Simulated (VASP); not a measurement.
Level of theory: PW91 GGA, VASP's PBE PAW potentials (set 64) (plane waves; VASP 6.6.1).

Input for VASP

### POSCAR
```
YN
1
    0.0000000000     2.4518824143     2.4518824143
    2.4518824143    -0.0000000000     2.4518824143
    2.4518824143     2.4518824143     0.0000000000
Y N
1 1
Direct
  0.0000000000   0.0000000000   0.0000000000
  0.5000000000   0.5000000000   0.5000000000
```

**KPOINTS**
```
k-points along high-symmetry lines
15
Line-mode
Reciprocal
  0.000000   0.000000   0.000000 ! GAMMA
  0.500000   0.000000   0.500000 ! X

  0.500000   0.000000   0.500000 ! X
  0.625000   0.250000   0.625000 ! U

  0.375000   0.375000   0.750000 ! K
  0.000000   0.000000   0.000000 ! GAMMA

  0.000000   0.000000   0.000000 ! GAMMA
  0.500000   0.500000   0.500000 ! L

  0.500000   0.500000   0.500000 ! L
  0.500000   0.250000   0.750000 ! W

  0.500000   0.250000   0.750000 ! W
  0.500000   0.000000   0.500000 ! X
```

INCAR:
```
ALGO = Normal
EDIFF = 1E-7
ENCUT = 520
GGA = 91
ICHARG = 11
ISMEAR = 0
LASPH = .TRUE.
LCHARG = .FALSE.
LMAXMIX = 4
LORBIT = 11
LREAL = .FALSE.
LWAVE = .FALSE.
NELM = 100
PREC = Accurate
SIGMA = 0.05
SYSTEM = YN
```

POTCAR, in this order: Y_sv N (PBE.64 set). Program: vasp_std. Read from the step before: CHGCAR.

The resulting files:

OUTCAR:
```
 ion  position               nearest neighbor table
   1  0.000  0.000  0.000-   2 2.45   2 2.45   2 2.45   2 2.45   2 2.45   2 2.45
   2  0.500  0.500  0.500-   1 2.45   1 2.45   1 2.45   1 2.45   1 2.45   1 2.45
  LATTYP: Found a face centered cubic cell.
 ALAT       =     4.9037648286
 Subroutine PRICEL returns:
 Original cell was already a primitive cell.
 Subroutine GETGRP returns: Found 48 space group operations
The static configuration has the point symmetry O_h .
The dynamic configuration has the point symmetry O_h .
 Subroutine INISYM returns: Found 48 space group operations
   k-points           NKPTS =     90   k-points in BZ     NKDIM =     90   number of bands    NBANDS=     12
   number of dos      NEDOS =    301   number of ions     NIONS =      2
   total plane-waves  NPLWV =  21952
   dimension x,y,z NGX =    28 NGY =   28 NGZ =   28
   dimension x,y,z NGXF=    56 NGYF=   56 NGZF=   56
   ions per type =               1   1
   PREC   = accura    normal or accurate (medium, high low for compatibility)
   ISTART =      0    job   : 0-new  1-cont  2-samecut
   ICHARG =     11    charge: 1-file 2-atom 10-const
   ISPIN  =      1    spin polarized calculation?
   LNONCOLLINEAR =      F non collinear calculations
   LSORBIT =      F    spin-orbit coupling
   INIWAV =      1    electr: 0-lowe 1-rand  2-diag
   ENCUT  =  520.0 eV  38.22 Ry    6.18 a.u.   6.45  6.45  6.45*2*pi/ulx,y,z
   NELM   =    100;   NELMIN=  2; NELMDL= -5     # of ELM steps
   EDIFF  = 0.1E-06   stopping-criterion for ELM
   LREAL  =      F    real-space projection
   NLSPLINE    = F    spline interpolate recip. space projectors
   LMAXMIX     =    4 max onsite mixed and CHGCAR
   VOSKOWN=      0    Vosko Wilk Nusair interpolation
   EDIFFG = 0.1E-05   stopping-criterion for IOM
   NSW    =      0    number of steps for IOM
   NBLOCK =      1;   KBLOCK =      1    inner block; outer block
   IBRION =     -1    ionic relax: 0-MD 1-quasi-New 2-CG
   NFREE  =      0    steps in history (QN), initial steepest desc. (CG)
   ISIF   =      2    stress and relaxation
   ISYM   =      2    0-nonsym 1-usesym 2-fastsym
   TEIN   =    0.0    initial temperature
   TEBEG  =    0.0;   TEEND  =   0.0 temperature during run
...
```

File OSZICAR:
```
       N       E                     dE             d eps       ncg     rms          rms(c)
DAV:   1     0.526162619363E+02    0.52616E+02   -0.87874E+03  2168   0.134E+03
DAV:   2    -0.123973584171E+02   -0.65014E+02   -0.59995E+02  2640   0.249E+02
DAV:   3    -0.158952825993E+02   -0.34979E+01   -0.33136E+01  2976   0.464E+01
DAV:   4    -0.160168148215E+02   -0.12153E+00   -0.12144E+00  2888   0.833E+00
DAV:   5    -0.160192627293E+02   -0.24479E-02   -0.24474E-02  2936   0.927E-01
DAV:   6    -0.160193031141E+02   -0.40385E-04   -0.40384E-04  2856   0.965E-02
DAV:   7    -0.160193040046E+02   -0.89052E-06   -0.89012E-06  2840   0.111E-02
DAV:   8    -0.160193040158E+02   -0.11198E-07   -0.11451E-07  1932   0.119E-03
   1 F= -.16019304E+02 E0= -.16019284E+02  d E =-.393170E-04
```

File OUTCAR:
```
 val. band max:        4.0504888099   @ k =   0.0000   0.0000   0.0000

 cond. band min:       4.2611195370   @ k =   0.5000   0.0000   0.5000



 k-point     1 :       0.0000    0.0000    0.0000
  band No.  band energies     occupation
      1     -36.7243      2.00000
      2     -16.4517      2.00000
      3     -16.4517      2.00000
      4     -16.4517      2.00000
      5      -8.8030      2.00000
      6       4.0505      1.99833
      7       4.0505      1.99833
      8       4.0505      1.99833
      9       7.1641      0.00000
     10       7.1641      0.00000
     11       7.1641      0.00000
     12       8.1686      0.00000

 k-point     2 :       0.0357    0.0000    0.0357
  band No.  band energies     occupation
      1     -36.7224      2.00000
      2     -16.4676      2.00000
      3     -16.4558      2.00000
      4     -16.4558      2.00000
      5      -8.7732      2.00000
      6       3.8693      2.00000
      7       4.0203      1.99994
      8       4.0203      1.99994
      9       7.1029      0.00000
     10       7.2476      0.00000
     11       7.2476      0.00000
     12       8.2610      0.00000

 k-point     3 :       0.0714    0.0000    0.0714
  band No.  band energies     occupation
      1     -36.7167      2.00000
      2     -16.5133      2.00000
      3     -16.4676      2.00000
      4     -16.4676      2.00000
      5      -8.6890      2.00000
      6       3.4245      2.00000
      7       3.9413      2.00000
      8       3.9413      2.00000
      9       6.9304      0.00000
     10       7.4846      0.00000
     11       7.4846      0.00000
     12       8.4332      0.00000

 k-point     4 :       0.1071    0.0000    0.1071
  band No.  band energies     occupation
      1     -36.7077      2.00000
      2     -16.5835      2.00000
      3     -16.4867      2.00000
      4     -16.4867      2.00000
      5      -8.5634      2.00000
      6       2.8828      2.00000
      7       3.8385      2.00000
...
```

The density is held fixed in this step, so its total energy and stress have no physical meaning.

The compound is YN in the rock salt structure. It was relaxed first.
